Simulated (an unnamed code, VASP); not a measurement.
# Cross-check of AlAs between VASP and the unnamed code

Wanted: the spread between two codes on one cell, functional and k mesh. Of the first pair: The cell is taken from a series of runs on this material, whose earlier steps may have relaxed, scaled, displaced or heated it; both programs get it as it stands.

Main program and level: unnamed code; plane waves, with VASP 6.6.1 beside it; PBEsol.

## 1. Set-up

The structure is cubic, space group F-43m (No. 216). The conventional cell has a = 5.674 Å, b = 5.674 Å, c = 5.674 Å, α = 90.00°, β = 90.00°, γ = 90.00°. Nearest to As lie 4 Al at 2.46 Å. Nearest to Al lie 4 As at 2.46 Å. Farther neighbours are not listed.

Coordinates:

```xyz
2
Lattice="0.0000 2.8372 2.8372 2.8372 0.0000 2.8372 2.8372 2.8372 0.0000" Properties=species:S:1:pos:R:3 pbc="T T T"
As    4.2559    4.2559    4.2559
Al    0.0000    0.0000    0.0000
```

## 2. VASP: relaxation of cell and atoms, PBEsol

The relaxed volume is the usual yardstick between codes: in a stiff, nearly cubic crystal its relative difference is about their pressure difference at one cell divided by the bulk modulus.

Lines of VASP's logs that name or quote its potential files are left out.

File INCAR:

```
SYSTEM = AlAs
PREC = Accurate
ENCUT = 500
EDIFF = 1E-07
NELM = 120
ISMEAR = -1
SIGMA = 0.02
LREAL = .FALSE.
ALGO = Normal
GGA = PS
NBANDS = 10
LORBIT = 11
LWAVE = .FALSE.
LCHARG = .FALSE.
ISIF = 3
IBRION = 2
NSW = 80
EDIFFG = -0.005
LASPH = .TRUE.
GGA_COMPAT = .FALSE.
NELMIN = 4
EFERMI = MIDGAP
```

File POSCAR:

```
AlAs
1.0
    0.0000000000      2.8372334765      2.8372334765
    2.8372334765      0.0000000000      2.8372334765
    2.8372334765      2.8372334765      0.0000000000
As Al
1 1
Direct
    0.7500000000      0.7500000000      0.7500000000
    0.0000000000      0.0000000000      0.0000000000
```

File KPOINTS:

```
Automatic mesh
0
Gamma
8 8 8
0 0 0
```

PAW data sets: As and Al (PBE family, release 64).

On the command line:

```bash
$ mpirun -np 1 vasp_std
```

Numbers of over 12 decimals in the logs are rounded to 6 here.

Output:

```text
[banner, memory and clock lines left out]
running    1 mpi-ranks, on    1 nodes
 distrk:  each k-point on    1 cores,    1 groups
 distr:  one band on    1 cores,    1 groups

 POSCAR found type information on POSCAR AsAl
 POSCAR found :  2 types and       2 ions
|                                                                             |
|               ----> ADVICE to this user running VASP <----                  |
|                                                                             |
|     You enforced a specific xc type in the INCAR file but a different       |
|     [... a line on the potential file left out ...]
|     I HOPE YOU KNOW WHAT YOU ARE DOING!                                     |
|                                                                             |

 LDA part: xc-table for (Slater+PW92), standard interpolation
 POSCAR, INCAR and KPOINTS ok, starting setup
 FFT: planning ... GRIDC
 FFT: planning ... GRID_SOFT
 FFT: planning ... GRID
 WAVECAR not read
 entering main loop
       N       E                     dE             d eps       ncg     rms          rms(c)
DAV:   1     0.136309835797E+02    0.13631E+02   -0.29967E+03   580   0.580E+02
DAV:   2    -0.943419758276E+01   -0.23065E+02   -0.21934E+02   792   0.901E+01
DAV:   3    -0.103243973191E+02   -0.89020E+00   -0.88923E+00   734   0.186E+01
DAV:   4    -0.103307985756E+02   -0.64013E-02   -0.64009E-02   692   0.180E+00
DAV:   5    -0.103309211086E+02   -0.12253E-03   -0.12253E-03   694   0.245E-01    0.325E+00
DAV:   6    -0.101128311735E+02    0.21809E+00   -0.36530E-01   630   0.232E+00    0.185E+00
DAV:   7    -0.100663557413E+02    0.46475E-01   -0.17615E-01   688   0.173E+00    0.650E-01
DAV:   8    -0.100645993823E+02    0.17564E-02   -0.11014E-02   628   0.525E-01    0.912E-02
DAV:   9    -0.100646275715E+02   -0.28189E-04   -0.47287E-04   648   0.128E-01    0.466E-02
DAV:  10    -0.100646755716E+02   -0.48000E-04   -0.60647E-05   674   0.459E-02    0.582E-03
DAV:  11    -0.100646771333E+02   -0.15616E-05   -0.51263E-06   704   0.115E-02    0.515E-03
DAV:  12    -0.100646770502E+02    0.83100E-07   -0.16787E-06   630   0.579E-03    0.310E-03
DAV:  13    -0.100646770586E+02   -0.84375E-08   -0.16038E-07   384   0.196E-03
   1 F= -.10064677E+02 E0= -.10064677E+02  d E =-.100647E+02
 curvature:   0.00 expect dE= 0.000E+00 dE for cont linesearch  0.000E+00
 trial: gam= 0.00000 g(F)=  0.882E-49 g(S)=  0.455E-03 ort = 0.000E+00 (trialstep = 0.100E+01)
 search vector abs. value=  0.455E-03
 bond charge predicted
       N       E                     dE             d eps       ncg     rms          rms(c)
DAV:   1    -0.100652024346E+02   -0.52538E-03   -0.97406E-03   626   0.462E-01    0.954E-02
DAV:   2    -0.100648761869E+02    0.32625E-03   -0.63948E-04   624   0.122E-01    0.459E-02
DAV:   3    -0.100647960196E+02    0.80167E-04   -0.29102E-04   632   0.722E-02    0.168E-02
DAV:   4    -0.100647908290E+02    0.51906E-05   -0.12440E-05   610   0.183E-02    0.978E-03
DAV:   5    -0.100647895508E+02    0.12781E-05   -0.15124E-06   662   0.610E-03    0.545E-03
DAV:   6    -0.100647895212E+02    0.29603E-07   -0.55437E-08   342   0.156E-03
   2 F= -.10064790E+02 E0= -.10064790E+02  d E =-.112463E-03
 trial-energy change:   -0.000112  1 .order   -0.000114   -0.000455    0.000227
 step:   0.6640(harm=  0.6675)  dis= 0.00000  next Energy=   -10.064828 (dE=-0.151E-03)
 bond charge predicted
       N       E                     dE             d eps       ncg     rms          rms(c)
DAV:   1    -0.100648722627E+02   -0.82712E-04   -0.10910E-03   630   0.155E-01    0.322E-02
DAV:   2    -0.100648362105E+02    0.36052E-04   -0.71593E-05   630   0.407E-02    0.155E-02
DAV:   3    -0.100648280984E+02    0.81121E-05   -0.32840E-05   632   0.243E-02    0.572E-03
DAV:   4    -0.100648277574E+02    0.34104E-06   -0.13994E-06   616   0.613E-03    0.330E-03
DAV:   5    -0.100648277721E+02   -0.14734E-07   -0.16360E-07   440   0.205E-03
   3 F= -.10064828E+02 E0= -.10064828E+02  d E =-.150714E-03
 curvature:  -0.33 expect dE=-0.182E-07 dE for cont linesearch -0.182E-07
 trial: gam=-0.01082 g(F)=  0.238E-47 g(S)=  0.545E-07 ort = 0.498E-05 (trialstep = 0.933E+00)
 search vector abs. value=  0.107E-09
 reached required accuracy - stopping structural energy minimisation
```

Parts of OUTCAR (step 2):

```text
ion  position               nearest neighbor table
   1  0.750  0.750  0.750-   2 2.46   2 2.46   2 2.46   2 2.46
   2  0.000  0.000  0.000-   1 2.46   1 2.46   1 2.46   1 2.46

  LATTYP: Found a face centered cubic cell.
 ALAT       =     5.6744669530

 Subroutine GETGRP returns: Found 24 space group operations
 (whereof 24 operations were pure point group operations)

The static configuration has the point symmetry T_d .

 Found     29 irreducible k-points:

   k-points           NKPTS =     29   k-points in BZ     NKDIM =     29   number of bands    NBANDS=     10

   dimension x,y,z NGX =    30 NGY =   30 NGZ =   30
   dimension x,y,z NGXF=    60 NGYF=   60 NGZF=   60

   ENCUT  =  500.0 eV  36.75 Ry    6.06 a.u.   7.32  7.32  7.32*2*pi/ulx,y,z

   NELECT =       8.0000    total number of electrons

 k-points in reciprocal lattice and weights: Automatic mesh
   0.00000000  0.00000000  0.00000000       0.002
   0.12500000  0.00000000  0.00000000       0.016
   0.25000000  0.00000000  0.00000000       0.016
   0.37500000  0.00000000  0.00000000       0.016
   0.50000000  0.00000000  0.00000000       0.008
   0.12500000  0.12500000  0.00000000       0.012
   0.25000000  0.12500000  0.00000000       0.047
   0.37500000  0.12500000  0.00000000       0.047
   0.50000000  0.12500000  0.00000000       0.047
[...]
-0.37500000  0.50000000  0.12500000       0.023
  -0.25000000  0.50000000  0.25000000       0.012

 average (electrostatic) potential at core
       1 -49.5134       2 -76.0521

 E-fermi :   4.3778

 k-point     1 :       0.0000    0.0000    0.0000
  band No.  band energies     occupation
      1      -8.1166      2.00000
      2       3.7087      2.00000
      3       3.7087      2.00000
      4       3.7087      2.00000
      5       5.6026      0.00000
      6       7.9531      0.00000
      7       7.9531      0.00000
      8       7.9531      0.00000
      9      12.3595      0.00000
    ...

 k-point     2 :       0.1250    0.0000    0.0000
  band No.  band energies     occupation
      1      -7.9653      2.00000
      2       2.2658      2.00000
      3       3.5488      2.00000
      4       3.5488      2.00000
      5       6.3808      0.00000
      6       8.2327      0.00000
      7       8.2327      0.00000
      8       8.3258      0.00000
      9      12.0546      0.00000
    ...

 k-point     3 :       0.2500    0.0000    0.0000
  band No.  band energies     occupation
      1      -7.5458      2.00000
      2       0.3187      2.00000
      3       3.2335      2.00000
      4       3.2335      2.00000
      5       6.2210      0.00000
      6       8.5682      0.00000
      7       8.5682      0.00000
      8      10.0237      0.00000
      9      11.9431      0.00000
    ...

  Total        0.0008679      0.0008679      0.0008679     -0.0000000     -0.0000000     -0.0000000
  in kB        0.0303265      0.0303265      0.0303265     -0.0000000     -0.0000000     -0.0000000
  external PRESSURE =       0.0303265 kB  Pullay stress =       0.0000000 kB

  energy-cutoff  :      500.00
  volume of cell :       45.85
      direct lattice vectors                 reciprocal lattice vectors
    -0.000000000  2.840838055  2.840838055    -0.176004401  0.176004401  0.176004401
     2.840838055  0.000000000  2.840838055     0.176004401 -0.176004401  0.176004401
     2.840838055  2.840838055 -0.000000000     0.176004401  0.176004401 -0.176004401

 POSITION                                       TOTAL-FORCE (eV/Angst)
 -----------------------------------------------------------------------------------
      4.26126      4.26126      4.26126        -0.000000     -0.000000     -0.000000
      0.00000      0.00000      0.00000         0.000000      0.000000      0.000000
 -----------------------------------------------------------------------------------
    total drift:                                0.000000      0.000000     -0.000000

  FREE ENERGIE OF THE ION-ELECTRON SYSTEM (eV)
  ---------------------------------------------------
  free  energy   TOTEN  =       -10.0648277721 eV

  energy  without entropy=      -10.0648277721  energy(sigma->0) =      -10.06482777

 reached required accuracy - stopping structural energy minimisation

 total charge
# of ion       s       p       d       tot
------------------------------------------
    1        1.197   1.674   0.024   2.895
    2        0.402   0.364   0.000   0.766
--------------------------------------------------
tot          1.600   2.038   0.024   3.661

[... 3 further parts left out ...]
```

## 3. The unnamed code: relaxation of cell and atoms, PBEsol

The unnamed code runs on its PAW soft_1 files.

The same cell, functional, mesh and smearing now go to the unnamed code.

File input.yaml:

```yaml
crystal:
  lattice:
    - [0.0, 2.8372334765, 2.8372334765]
    - [2.8372334765, 0.0, 2.8372334765]
    - [2.8372334765, 2.8372334765, 0.0]
  atoms:
    - { symbol: As, position: [0.75, 0.75, 0.75] }
    - { symbol: Al, position: [0.0, 0.0, 0.0] }
kpoints:
  mp_grid: { grid: [8, 8, 8] }
scf:
  occupations: { method: fermi_dirac, width: 0.02 }
hamiltonian:
  xc: pbesol
  pseudopotentials: { kind: paw, paw: { folder: soft_1 }, xc_functional: pbe }
basis:
  ecutwfc: 600
output:
  forces: true
  stress: true
relax:
  f_tol: 0.005
  max_steps: 70
  cell: { stress_tol: 0.02, p_target: 0 }
```

On the command line:

```bash
$ dft run input.yaml --threads 4 --pin off --max-ram 10240MiB --backend cpu --events-out ev --progress --plain --runs-dir out
```

Output:

```text
Engine: dft, aarch64-unknown-linux-gnu
Pseudopotentials: kind: paw
Pseudopotential: As, paw, valence charge 15, recommended cutoff 420 eV (normal), soft_1/As.paw
Pseudopotential: Al, paw, valence charge 3, recommended cutoff 420 eV (normal), soft_1/Al.paw
Functional definition: PBEsol
  exchange = pbesol_x
  correlation = pbesol_c
Crystal: 2 atoms, lattice volume = 45.679 Å³
Basis set: ecut = 600 eV, 1471 PW (Γ), exchange–correlation on 72×72×72 points (8 copies of the dense FFT grid, shifted against one another)
Bands: 13, of which v1, the nominal top of the filled ones, is band 9 counted from 1 (8 counted from 0)
Symmetry: 24 space group operations
Space group: F-43m (ITA 216), of the structure as read, at distance tolerance 3.6e-5 Å
k-points: 29 of 512 (time reversal used)
Non-local potential: As, projectors of the file, l = 0: 2, l = 1: 2, l = 2: 3, l = 3: 1
Non-local potential: Al, projectors of the file, l = 0: 2, l = 1: 2, l = 2: 1
PAW form: soft (Blöchl's): semilocal exchange-correlation on the pseudo side does not see the compensation charge
PAW frozen core: As, regenerated for the run's functional, and the local potential with it (the file was generated under x = pbe(κ = 0.804, μ = 0.219515), c = pbe(β = 0.066725))
PAW frozen core: Al, regenerated for the run's functional, and the local potential with it (the file was generated under x = pbe(κ = 0.804, μ = 0.219515), c = pbe(β = 0.066725))
PAW one-centre angular grid: As, 590 points (default); XC on 64 Gauss nodes
PAW one-centre angular grid: Al, 110 points (default); XC on 64 Gauss nodes
Initial density: superposition of atomic densities (chi_scale 0.1, normalization cell, long waves kept (reshape's long-wave potential 0.00 eV rms))
Initial wavefunctions: pseudopotential atomic-orbital guess
Functional: x = pbesol(κ = 0.804, μ = 0.123457), c = pbesol(β = 0.046)
SCF iter   1: F=—  HF=-5338.630536 eV  |F-HF|=—  |Δ(HF+E_count)|=         —  Δρ=3.62e-2  dr2=6.69e-1  ethr=3.10e-3  ⟨swp⟩=5.8  Hψ=2319  notcnv=0
preconditioner: auto → none  [insulator: Δε(μ)=1.781 eV  Ē_g=10.050 eV  σ=0.020 eV  W_gap=1.00  n_scr=14 (ndim 8)  ℏωp=15.5 eV  f_vac=0.000  D(μ)=0.00/eV (n_scr^D=0)  ε∞_Penn≈3.4]
SCF iter   2: F=—  HF=-5338.471797 eV  |F-HF|=—  |Δ(HF+E_count)|=   1.59e-1  Δρ=1.61e-2  dr2=8.58e-2  ethr=3.10e-3  ⟨swp⟩=2.1  Hψ=737  notcnv=0
SCF iter   3: F=—  HF=-5338.453563 eV  |F-HF|=—  |Δ(HF+E_count)|=   1.82e-2  Δρ=4.01e-3  dr2=8.07e-3  ethr=4.76e-4  ⟨swp⟩=3.0  Hψ=754  notcnv=0
SCF iter   4: F=—  HF=-5338.450465 eV  |F-HF|=—  |Δ(HF+E_count)|=   3.10e-3  Δρ=7.87e-4  dr2=1.51e-4  ethr=4.48e-5  ⟨swp⟩=2.1  Hψ=757  notcnv=0
SCF iter   5: F=—  HF=-5338.450460 eV  |F-HF|=—  |Δ(HF+E_count)|=   5.57e-6  Δρ=1.80e-4  dr2=5.64e-6  ethr=8.40e-7  ⟨swp⟩=2.0  Hψ=494  notcnv=0
SCF iter   6: F=—  HF=-5338.450462 eV  |F-HF|=—  |Δ(HF+E_count)|=   1.91e-6  Δρ=2.09e-5  dr2=8.01e-8  ethr=5.56e-10  ⟨swp⟩=3.7  Hψ=1430  notcnv=0
SCF iter   7: F=-5338.450462 eV  HF=-5338.450462 eV  |F-HF|=1.60e-10  |Δ(HF+E_count)|=   3.51e-8  Δρ=8.73e-7  dr2=3.00e-10  ethr=4.45e-10  ⟨swp⟩=4.0  Hψ=1088  notcnv=0
SCF 1 converged in 7 iterations: F = -5338.450462 eV  dr2 = 3.00e-10
  greatest PAW one-centre occupation: 0.999 electrons in one spin orbital (limit 2), on the As atom at site 0 (counted from 0), in its partial waves of l = 2
relax step   1: F+E_penalty+E_count = -5338.45046160 eV  Δ(F+E_penalty+E_count) = +0.000e0 eV  max|allowed force component| = 8.529e-17 eV/Å  Δτ_max = 0.0000 Å  P = +0.001 GPa  Ω = 45.679 Å³  (7 SCF iters, dr2 threshold 1.00e-7 eV, accepted)
Initial density: handed on by an earlier stage of this run
Initial wavefunctions: pseudopotential atomic-orbital guess (no wavefunctions were taken with the density)
iter 1 solved again at ethr=1.51e-7 eV; its pass at ethr=3.10e-3 eV (dr2=2.72e-5 eV) is discarded
SCF iter   1: F=—  HF=-5338.450461 eV  |F-HF|=—  |Δ(HF+E_count)|=         —  Δρ=1.17e-6  dr2=5.78e-10  ethr=1.51e-7  ⟨swp⟩=2.9  Hψ=3340  notcnv=0
eigensolver tolerance schedule: the retry pair's looser diagonalisation over-reported the residual by 47004.07 of it (diagonalisation noise at an unbounded share of the residual, at the tolerance the schedule requests for it); recorded, not acted on — ethr = c·dr2/N_el stays at c = 1.0e-1
preconditioner: auto → none  [insulator: Δε(μ)=1.343 eV  Ē_g=9.836 eV  σ=0.020 eV  W_gap=1.00  n_scr=14 (ndim 8)  ℏωp=15.5 eV  f_vac=0.002  D(μ)=0.00/eV (n_scr^D=0)  ε∞_Penn≈3.5]
SCF iter   2: F=—  HF=-5338.450462 eV  |F-HF|=—  |Δ(HF+E_count)|=   4.82e-7  Δρ=5.83e-7  dr2=1.87e-10  ethr=3.21e-12  ⟨swp⟩=3.2  Hψ=733  notcnv=0
SCF iter   3: F=—  HF=-5338.450462 eV  |F-HF|=—  |Δ(HF+E_count)|=  1.09e-11  Δρ=2.94e-7  dr2=3.27e-11  ethr=1.04e-12  ⟨swp⟩=2.3  Hψ=504  notcnv=0
SCF iter   4: F=—  HF=-5338.450462 eV  |F-HF|=—  |Δ(HF+E_count)|=  5.00e-11  Δρ=9.88e-8  dr2=5.35e-12  ethr=1.00e-12  ⟨swp⟩=1.9  Hψ=414  notcnv=0
SCF iter   5: F=-5338.450462 eV  HF=-5338.450462 eV  |F-HF|=9.09e-13  |Δ(HF+E_count)|=  2.73e-12  Δρ=4.51e-8  dr2=1.08e-12  ethr=1.00e-12  ⟨swp⟩=4.9  Hψ=1194  notcnv=0
SCF 2 converged in 5 iterations: F = -5338.450462 eV  dr2 = 1.08e-12
relax step   2: F+E_penalty+E_count = -5338.45046160 eV  Δ(F+E_penalty+E_count) = -1.446e-10 eV  max|allowed force component| = 8.572e-17 eV/Å  Δτ_max = 0.0000 Å  P = +0.001 GPa  Ω = 45.679 Å³  stress off target by 7.16e-4 GPa  SCF on the basis re-selected at this cell (its energy is not comparable with the rows above)  (5 SCF iters)
basis re-selected at this cell: Δ(F+E_penalty+E_count) = -1.446e-10 eV, ΔP = -0.000 GPa vs the last step (what re-selecting the basis moved, of the pressure what is left beyond the Pulay correction that the steps carried, after the strain that the cell walked since its last selection, with what the two solves' SCF thresholds leave and, on support functions, any second-order correction that the steps lacked; it is no  [...]
SCF converged after 5 iterations
Free energy (F): -5338.450462 eV
Harris-Foulkes:  -5338.450462 eV  (|F-HF|=9.09e-13)
Internal energy: -5338.450462 eV  (E = F + TS)
E sigma→0 (E₀):  -5338.450462 eV
Fermi energy:    6.610551 eV
--- Per-component energies (eV) ---
  E_band       = -274.484960
  E_kinetic    = 120.633121
  E_local      = -2386.934605  (includes V_loc(G=0)·N_el)
  E_nonlocal   = -381.724568
  E_hartree    = 1296.875711
  E_xc         = -107.322915
  E_vxc        = -103.029205  (∫ρ·V_xc dr)
  E_paw        = -2428.134316  (= ΣΔE_a)
  E_vpaw       = -117.181105  (= ΣTr[D̂ρ^β])
  E_aug_tail   = 0.000015  (compensation charges beyond the density's cutoff)
  E_ewald      = -1452.828474
  E_core_change = 0.985569  (= ΣΔE_core)
  E_smearing   = -0.000000  (= −TS)
  E_closure    = -0.000000  (closes the sum)
  Σ components = -5338.450462   (vs F -5338.450462, Δ=0.00e0)
--- Forces (eV/Å), atoms counted from 1 ---
  atom   1  As     0.00000000     0.00000000     0.00000000
  atom   2  Al    -0.00000000     0.00000000     0.00000000
  max |Σ_I F_I| component: 1.62e-16 eV/Å
--- Stress (GPa, compression-positive) ---
        0.000716      -0.000000      -0.000000
       -0.000000       0.000716       0.000000
       -0.000000       0.000000       0.000716
  P = ⅓ Tr σ = 0.0007 GPa (0.007 kbar)
--- Relaxed structure (1 steps of the walk, 1 accepted, 1 SCFs on fresh bases) ---
  F+E_penalty+E_count = -5338.45046160 eV   max|allowed force component| = 8.572e-17 eV/Å   (the final SCF, on the basis selected at the relaxed cell)
  cell:  # Å, volume = 45.6789 Å³
    - [0.0, 2.8372334765, 2.8372334765]
    - [2.8372334765, 0.0, 2.8372334765]
    - [2.8372334765, 2.8372334765, 0.0]
  atoms:
    - { symbol: As, position: [0.75, 0.75, 0.75] }
    - { symbol: Al, position: [0.0, 0.0, 0.0] }
```

Together with a second run for the bands (not shown), it took 4.2 s on 4 threads of Arm Neoverse V1, shared host.

The column dr2 measures how far the density is from self-consistency, as an energy; F and HF (Harris–Foulkes) agree once it is small.

## 4. Comparison

Known differences besides the potentials themselves: the data sets hold 18 valence electrons in the unnamed code (on its PAW soft_1 files) and 8 in VASP; the cutoff is 600 eV in the unnamed code and 500 eV in VASP; the unnamed code makes its cores anew for this functional, VASP keeps those of its PBE data sets; the unnamed code adds a Pulay correction to the stress that steers its cell, VASP none. Total energies have different zeros and are not compared.

Compared:

```csv
quantity,unnamed code,VASP,difference
volume (Å³),45.68,45.85,-0.38 %
"edge a after relaxation, in the typed setting (Å)",4.013,4.018,-0.13 %
```

## 5. The unnamed code: relaxation, PBEsol

This run makes the geometry at which the two programs are then compared.

The structure compared here is the end of the unnamed-code relaxation.

Edit input.yaml of step 3 so:

```diff
@@ -20,2 +20,6 @@
   stress: true
+  write_density: true
+  write_potential: true
+  elf: true
+  volumetric_format: npy
 relax:
@@ -23,2 +27,2 @@
   max_steps: 70
-  cell: { stress_tol: 0.02, p_target: 0 }
+  cell: { stress_tol: 0.02, p_target: 5 }
```

Output:

```text
[...]
Crystal: 2 atoms, lattice volume = 45.679 Å³
Basis set: ecut = 600 eV, 1471 PW (Γ), exchange–correlation on 72×72×72 points (8 copies of the dense FFT grid, shifted against one another)
Bands: 13, of which v1, the nominal top of the filled ones, is band 9 counted from 1 (8 counted from 0)
Symmetry: 24 space group operations
[...]
k-points: 29 of 512 (time reversal used)
[...]
k-point 28: bands = [... 5 lower, -3.4081, 1.3773, 3.1868, 3.5712, 10.8576, 12.4493, 12.5041, 12.6506]
--- Relaxed structure (3 steps of the walk, 3 accepted, 1 SCFs on fresh bases) ---
[...]
cell:  # Å, volume = 42.9845 Å³
    - [0, 2.780315, 2.780315]
    - [2.780315, 0, 2.780315]
    - [2.780315, 2.780315, 0]
  atoms:
    - { symbol: As, position: [0.750000, 0.750000, 0.750000] }
    - { symbol: Al, position: [0, 0, 0] }
[key lines of the parts left out:]
SCF converged after 4 iterations
Free energy (F): -5338.410624 eV
Fermi energy:    7.219853 eV
P = ⅓ Tr σ = 4.9941 GPa (49.941 kbar)
```

Together with a second run for the bands (not shown), it took 5.9 s on 4 threads of Arm Neoverse V1, shared host.

(Part 1 of 2 ends here.)

[Lines on the potential files, build, host, timing and source positions are cut from VASP's logs without a mark.]

[Logs are printed without paths, hosts, clocks, repeated set-up lines and the standing remarks that a program may print on its own settings, such as how far it seeks lower states.]

[Hosts, paths, dates, database ids (printed as entryN), source tags and the programs' standing remarks are cut or masked in the printed files.]

[VASP runs that did not converge can be left out without a line of their own.]
